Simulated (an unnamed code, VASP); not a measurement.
# H51C25S10N15O23F10: VASP beside the unnamed code, part 2 of 2

Aim: how closely do two programs agree when they are given the same cell, functional and k mesh? Of the first pair: The structure shown is the start of the unnamed-code relaxation below; VASP solves that cell, so the two are compared at the walk's first step.

VASP 6.6.1 and the unnamed code.

So far: The starting structure; the unnamed code: relaxation, PBEsol.

### 3. VASP: single point, PBEsol, start cell, pair 1

Level of this step: PBEsol; plane waves and PAW (C, N, H, S, O, F) (VASP).

The same cell, functional and mesh now go to VASP, with its own data sets.

Lines of VASP's logs that name or quote its potential files are left out.

Input file INCAR:

```
SYSTEM = H51C25S10N15O23F10
PREC = Accurate
ENCUT = 520
EDIFF = 1E-06
NELM = 120
ISMEAR = 0
SIGMA = 0.01
LREAL = Auto
ALGO = Normal
GGA = PS
NBANDS = 340
LORBIT = 11
LWAVE = .FALSE.
LCHARG = .FALSE.
ISIF = 2
LASPH = .TRUE.
GGA_COMPAT = .FALSE.
EFERMI = MIDGAP
```

Input file POSCAR:

```
H51C25S10N15O23F10
1.0
   11.7589400000      0.0000000000      0.0000000000
    0.0000000000     11.7589400000      0.0000000000
    0.0000000000      0.0000000000     11.7589400000
C N H S O F
25 15 51 10 23 10
Direct
    0.2196626567      0.7640994852      0.9305260508
    0.3273934555      0.7110674942      0.7542261462
    0.4221383900      0.7548469505      0.7042301432
    0.5371912774      0.9257892293      0.7233220001
    0.4025362830      0.8376860499      0.8672040167
    0.5607393183      0.1625061443      0.3541390636
    0.5248177132      0.1499880091      0.1378865782
    0.4278957117      0.1570209560      0.0787570989
    0.2221968987      0.1116172036      0.1179017837
    0.3800087423      0.1156226667      0.2565027120
    0.9993502816      0.4453462642      0.5383988693
    0.8355429996      0.5686737070      0.4731463890
    0.7906835140      0.6681214463      0.5112110445
    0.8356535538      0.8115612462      0.6487914727
    0.9354499640      0.6282539072      0.6188227850
    0.2325634794      0.3689703324      0.8686667336
    0.4267476490      0.4488584855      0.9291313673
    0.5237036672      0.4726786598      0.8646527663
    0.5792699002      0.4863023368      0.6625427122
    0.3983437283      0.4032421290      0.7455008700
    0.0119398517      0.7331783307      0.2279797329
    0.9519225372      0.8921637495      0.3536798385
    0.9162305446      0.0030615004      0.3309992227
    0.8486479223      0.1043971651      0.1629908818
    0.9072331350      0.9091890936      0.1683229951
    0.3225375757      0.7595327470      0.8588529238
    0.4603391122      0.8430181632      0.7697887735
    0.4856475158      0.1567063018      0.2533136490
    0.3393503156      0.1306920522      0.1517568760
    0.9254065417      0.5446409285      0.5438075201
[... 98 atom lines left out ...]
    0.1284724644      0.2418330224      0.5622870769
    0.2609759043      0.9945369225      0.6941612084
    0.7604426930      0.0555237122      0.8079979998
    0.7545493046      0.0592570419      0.5730108326
    0.4057168418      0.3262113762      0.4033441790
    0.1933167445      0.3055887691      0.2967614428
```

Input file KPOINTS:

```
Automatic mesh
0
Gamma
1 1 1
0 0 0
```

Potentials, in the order of the species: C, N, H, S, O and F (PBE family, release 64).

On the command line:

```console
export OMP_NUM_THREADS=3
mpirun -np 1 vasp_gam
```

Numbers of over 12 decimals in the logs are rounded to 6 here.

Log:

```text
[banner, memory and clock lines left out]
running    1 mpi-ranks, on    1 nodes
[...]
Offloading initialized ...    1 GPUs detected
[...]
|                                                                             |
|               ----> ADVICE to this user running VASP <----                  |
|                                                                             |
|     You enforced a specific xc type in the INCAR file but a different       |
|     [... a line on the potential file left out ...]
|     I HOPE YOU KNOW WHAT YOU ARE DOING!                                     |
|                                                                             |

 LDA part: xc-table for (Slater+PW92), standard interpolation
 POSCAR, INCAR and KPOINTS ok, starting setup
[...]
entering main loop
       N       E                     dE             d eps       ncg     rms          rms(c)
DAV:   1     0.423310415597E+04    0.42331E+04   -0.27691E+05   712   0.138E+03
DAV:   2    -0.422513661386E+03   -0.46556E+04   -0.44309E+04   844   0.335E+02
DAV:   3    -0.855112746028E+03   -0.43260E+03   -0.42851E+03   816   0.108E+02
DAV:   4    -0.864809857759E+03   -0.96971E+01   -0.96354E+01   840   0.176E+01
[...]
DAV:  18    -0.787343974137E+03    0.22699E-05   -0.96949E-06   832   0.124E-02    0.725E-03
DAV:  19    -0.787343975327E+03   -0.11903E-05   -0.70362E-06   784   0.766E-03    0.359E-03
DAV:  20    -0.787343975765E+03   -0.43778E-06   -0.19918E-06   600   0.487E-03
   1 F= -.78734398E+03 E0= -.78734398E+03  d E =0.000000E+00
```

Hardware: 1 × NVIDIA H100 80GB HBM3 (shared with other runs) with 1 MPI rank × 3 threads of AMD EPYC 7R13 (Zen 3), shared host.

From OUTCAR (step 3):

```text
  FREE ENERGIE OF THE ION-ELECTRON SYSTEM (eV)
  ---------------------------------------------------
  free  energy   TOTEN  =      -787.3439757651 eV

  energy  without entropy=     -787.3439757651  energy(sigma->0) =     -787.34397577
```

The run ends at a pressure of 1.35 GPa, with forces up to 7.0 eV/Å.

### 4. Comparison

Known differences besides the potentials themselves: fixed occupations in the unnamed code, narrow Gaussian smearing in VASP; the cutoff is 420 eV in the unnamed code and 520 eV in VASP (PREC = Accurate, projectors in real space); the unnamed code makes its cores anew for this functional, VASP keeps those of its PBE data sets. Total energies have different zeros and are not compared.

Forces on 9 of the 134 atoms, those with the largest forces and the largest differences (eV/Å; atoms numbered as in POSCAR):

| atom | unnamed code x, y, z | VASP x, y, z |
| --- | --- | --- |
| C7 | -2.210, 2.049, 3.093 | -2.107, 2.054, 3.055 |
| S92 | -2.361, -3.787, -1.323 | -2.282, -3.411, -1.504 |
| S94 | -4.418, -1.879, 1.413 | -4.430, -1.658, 1.298 |
| S95 | -0.258, -0.174, 0.406 | 0.063, -0.103, 0.301 |
| S96 | -2.283, 3.817, -5.746 | -2.089, 3.590, -5.686 |
| S98 | -0.625, 1.341, 3.592 | -0.558, 1.619, 3.735 |
| S101 | -5.198, 0.631, 0.104 | -5.158, 0.788, -0.131 |
| O102 | 1.531, 1.618, -2.081 | 1.366, 1.407, -1.798 |
| F132 | 0.281, -3.724, -0.166 | 0.292, -3.813, -0.184 |

The forces differ by 75 meV/Å r.m.s., which is 6.6 % of the r.m.s. force of 1.146 eV/Å (both taken over all components).

### 5. The unnamed code: relaxation, PBEsol

This run makes the geometry at which the two programs are then compared.

The structure compared here is the end of the unnamed-code relaxation.

This is the run of step 2 again, met here at its other cell.

### 6. VASP: single point, PBEsol, relaxed atoms in a fixed cell, pair 2

The same cell, functional and mesh now go to VASP, with its own data sets.

INCAR is that of step 3.

Input file POSCAR:

```
H51C25S10N15O23F10
1.0
   11.7589400000      0.0000000000      0.0000000000
    0.0000000000     11.7589400000      0.0000000000
    0.0000000000      0.0000000000     11.7589400000
C N H S O F
25 15 51 10 23 10
Direct
    0.2428200000      0.7926900000      0.9064800000
    0.3288300000      0.7277800000      0.7220800000
    0.4330100000      0.7372700000      0.6720000000
    0.6192400000      0.8259400000      0.7292200000
    0.4416800000      0.8198100000      0.8410400000
    0.5399500000      0.3273100000      0.3330700000
    0.5600300000      0.2821700000      0.1246300000
    0.5066300000      0.2094400000      0.0517300000
    0.3476500000      0.0681000000      0.0681500000
    0.4284400000      0.1890200000      0.2211600000
    0.9711800000      0.4356800000      0.5969200000
    0.8288200000      0.5229800000      0.4638400000
    0.7997300000      0.6312700000      0.4338300000
    0.8692800000      0.8264000000      0.4888100000
    0.9395000000      0.6406000000      0.5591300000
    0.1314700000      0.2715600000      0.9146000000
    0.2761800000      0.4224800000      0.9607500000
    0.3754900000      0.4580300000      0.9122000000
    0.4867800000      0.4022100000      0.7377200000
    0.3070200000      0.3179400000      0.8078500000
    0.0806000000      0.7322800000      0.2320000000
    0.1034700000      0.9437200000      0.2547300000
    0.0388900000      0.0368400000      0.2294500000
    0.8455700000      0.0674400000      0.1422900000
    0.9423800000      0.8835200000      0.1793300000
    0.3363400000      0.7792400000      0.8268800000
    0.5014300000      0.7946300000      0.7475600000
    0.5099700000      0.2675500000      0.2294500000
    0.4251000000      0.1528700000      0.1133800000
    0.9154000000      0.5310800000      0.5418600000
[... 98 atom lines left out ...]
    0.1395700000      0.1774600000      0.5024200000
    0.9959500000      0.0289300000      0.6500500000
    0.7865500000      0.0367900000      0.7901000000
    0.7601500000      0.0614200000      0.5350000000
    0.2400400000      0.4177200000      0.5705000000
    0.0578800000      0.3747600000      0.3419200000
```

KPOINTS is that of step 3.

Log:

```text
[banner, memory and clock lines left out]
running    1 mpi-ranks, on    1 nodes
[...]
Offloading initialized ...    1 GPUs detected
[...]
[... a notice as in an earlier step ...]

 LDA part: xc-table for (Slater+PW92), standard interpolation
 POSCAR, INCAR and KPOINTS ok, starting setup
[...]
entering main loop
       N       E                     dE             d eps       ncg     rms          rms(c)
DAV:   1     0.437812600898E+04    0.43781E+04   -0.27502E+05   688   0.138E+03
DAV:   2    -0.412068167275E+03   -0.47902E+04   -0.45705E+04   844   0.338E+02
DAV:   3    -0.862774838242E+03   -0.45071E+03   -0.44706E+03   808   0.110E+02
DAV:   4    -0.873088785105E+03   -0.10314E+02   -0.10248E+02   856   0.181E+01
[...]
DAV:  17    -0.798134804065E+03    0.34627E-05   -0.19915E-05   840   0.144E-02    0.691E-03
DAV:  18    -0.798134802331E+03    0.17334E-05   -0.47772E-06   800   0.887E-03    0.383E-03
DAV:  19    -0.798134802093E+03    0.23824E-06   -0.34376E-06   768   0.531E-03
   1 F= -.79813480E+03 E0= -.79813480E+03  d E =0.000000E+00
```

Parts of OUTCAR (step 6):

```text
  FREE ENERGIE OF THE ION-ELECTRON SYSTEM (eV)
  ---------------------------------------------------
  free  energy   TOTEN  =      -798.1348020929 eV

  energy  without entropy=     -798.1348020929  energy(sigma->0) =     -798.13480209
```

The run ends at a pressure of -0.03 GPa, with forces up to 0.31 eV/Å.

### 7. Comparison

The two programs side by side:

| quantity | unnamed code | VASP | difference |
| --- | --- | --- | --- |
| gap on the k mesh (eV) | 4.511 | 4.511 | 0.000 |

Forces on 7 of the 134 atoms, those with the largest forces and the largest differences (eV/Å; atoms numbered as in POSCAR):

| atom | unnamed code x, y, z | VASP x, y, z |
| --- | --- | --- |
| S92 | -0.019, 0.006, -0.002 | 0.064, 0.219, -0.172 |
| S93 | -0.010, 0.017, 0.008 | 0.282, 0.126, -0.031 |
| S94 | 0.007, 0.007, 0.012 | -0.147, 0.239, -0.041 |
| S95 | 0.001, -0.003, 0.002 | 0.265, 0.051, 0.118 |
| S96 | 0.002, -0.003, 0.014 | 0.268, -0.153, -0.023 |
| S97 | -0.009, -0.012, -0.001 | 0.195, -0.212, 0.109 |
| S101 | -0.003, -0.008, -0.012 | 0.198, -0.015, -0.228 |

The forces differ by 72 meV/Å r.m.s., where the r.m.s. force is 0.006 eV/Å in the unnamed code and 0.072 eV/Å in VASP: the atoms lie near their places of rest in the unnamed code, so a percentage would say little (all taken over all components). A gap on the mesh is an upper bound, since the band edges may lie between its points.

### 8. Results

| Quantity | Value |
| --- | --- |
| r.m.s. force difference (single point, PBEsol, start cell, pair 1) | 6.6 % of the r.m.s. force |
| r.m.s. force difference (single point, PBEsol, relaxed atoms in a fixed cell, pair 2) | 72 meV/Å |

What this shows: The r.m.s. force difference is 72 meV/Å (single point, PBEsol, relaxed atoms in a fixed cell, pair 2), beyond the 12 meV/Å picked in this series as the mark of a large difference. What causes the difference of the single point, PBEsol, start cell, pair 1 pair stays open here. What causes the difference of the single point, PBEsol, relaxed atoms in a fixed cell, pair 2 pair stays open here. Such differences can come from data sets, numerical settings and the points named under the comparisons, not from the functional's error against experiment.

[Lines on the potential files, build, host, timing and source positions are cut from VASP's logs without a mark.]

[Logs are printed without paths, hosts, clocks, repeated set-up lines and the standing remarks that a program may print on its own settings, such as how far it seeks lower states.]

[Hosts, paths, dates, database ids (printed as entryN), source tags and the programs' standing remarks are cut or masked in the printed files.]

[VASP runs that did not converge can be left out without a line of their own.]
